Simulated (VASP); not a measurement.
These are PBE GGA, VASP's PBE PAW potentials (set 64) (plane waves; VASP) values and carry that method's errors.

Input for VASP

### INCAR
```
SYSTEM=Mo(111) slab
PREC=Normal; ENCUT=400; LREAL=F
LASPH=T
EDIFF=1E-6; NELM=100; NELMIN=4
ALGO=Normal; LMAXMIX=4
ISMEAR=1; SIGMA=0.1
GGA=PE
LWAVE=F; LCHARG=F; LORBIT=11
LVHAR=T
DIPOL=0.5 0.5 0.5
LDIPOL=T; IDIPOL=3
```

File POSCAR:
```
Mo(111) slab
1
    4.4746060322     0.0000000000     0.0000000000
   -2.2373025139     3.8751219071     0.0000000000
    0.0000000000     0.0000000000    24.2005322952
Mo
10
Direct
  0.0000000000   0.0000000000   0.3413601690
  0.6666670000   0.3333330000   0.3707727956
  0.3333330000   0.6666670000   0.3997936429
  0.0000000000   0.0000000000   0.4432857034
  0.6666670000   0.3333330000   0.4787883050
  0.3333330000   0.6666670000   0.5212116950
  0.0000000000   0.0000000000   0.5567142966
  0.6666670000   0.3333330000   0.6002063571
  0.3333330000   0.6666670000   0.6292272044
  0.0000000000   0.0000000000   0.6586398310
```

File KPOINTS:
```
kpoints
0
gamma
7 7 1
```

POTCAR, in this order: Mo_sv (PBE.64 set). Program: vasp_std. Read from the step before: WAVECAR.

Output of the run:

### OSZICAR
```
       N       E                     dE             d eps       ncg     rms          rms(c)
DAV:   1    -0.102846190878E+03   -0.10285E+03   -0.17619E-04  1700   0.690E-02    0.392E-02
DAV:   2    -0.102846279620E+03   -0.88742E-04   -0.12101E-03  1620   0.175E-01    0.733E-02
DAV:   3    -0.102846159033E+03    0.12059E-03   -0.53222E-04  1804   0.120E-01    0.141E-02
DAV:   4    -0.102846157220E+03    0.18130E-05   -0.23219E-05  1332   0.202E-02    0.305E-03
DAV:   5    -0.102846157281E+03   -0.61031E-07   -0.15666E-06  1120   0.453E-03
   1 F= -.10284616E+03 E0= -.10284545E+03  d E =-.211802E-02
```

### OUTCAR
```
------------------------ aborting loop because EDIFF is reached ----------------------------------------
  FORCE on cell =-STRESS in cart. coord.  units (eV):
  Direction    XX          YY          ZZ          XY          YZ          ZX
  --------------------------------------------------------------------------------------
  Total       -5.8918168     -5.8918150     -1.0933626     -0.0000008      0.0000000     -0.0000000
  in kB      -22.4954519    -22.4954451     -4.1745505     -0.0000029      0.0000000     -0.0000000
  external PRESSURE =     -16.3884825 kB  Pullay stress =       0.0000000 kB
  volume of cell :      419.63
      direct lattice vectors                 reciprocal lattice vectors
     4.474606032  0.000000000  0.000000000     0.223483362  0.129028170  0.000000000
    -2.237302514  3.875121907  0.000000000     0.000000000  0.258056398  0.000000000
     0.000000000  0.000000000 24.200532295     0.000000000  0.000000000  0.041321405
 POSITION                                       TOTAL-FORCE (eV/Angst)
 -----------------------------------------------------------------------------------
      0.00000      0.00000      8.26110        -0.000000      0.000000      0.007619
      2.23731      1.29171      8.97290         0.000000      0.000000     -0.018605
     -0.00000      2.58342      9.67522        -0.000000      0.000000      0.023321
      0.00000      0.00000     10.72775        -0.000000     -0.000000     -0.001801
      2.23731      1.29171     11.58693        -0.000000      0.000000      0.011087
     -0.00000      2.58342     12.61360         0.000000     -0.000000     -0.011087
      0.00000      0.00000     13.47278        -0.000000      0.000000      0.001801
      2.23731      1.29171     14.52531         0.000000     -0.000000     -0.023321
     -0.00000      2.58342     15.22763         0.000000     -0.000000      0.018605
      0.00000      0.00000     15.93943        -0.000000      0.000000     -0.007619
 -----------------------------------------------------------------------------------
    total drift:                                0.000000      0.000000      0.000000
  FREE ENERGIE OF THE ION-ELECTRON SYSTEM (eV)
  ---------------------------------------------------
  free  energy   TOTEN  =      -102.8461572813 eV

  energy  without entropy=     -102.8440392587  energy(sigma->0) =     -102.84545127

 total charge

# of ion       s       p       d       tot
------------------------------------------
    1        2.389   6.078   4.051  12.518
    2        2.408   6.160   4.003  12.572
    3        2.363   6.177   3.877  12.417
    4        2.384   6.203   3.961  12.548
    5        2.375   6.200   3.872  12.447
    6        2.375   6.200   3.872  12.447
    7        2.384   6.203   3.961  12.548
    8        2.363   6.177   3.877  12.417
    9        2.408   6.160   4.003  12.572
   10        2.389   6.078   4.051  12.518
--------------------------------------------------
tot         23.840  61.636  39.526 125.002
```
(Selected blocks of OUTCAR.)

The cell is a thin slab with vacuum, built from Mo (bcc): (111) face.
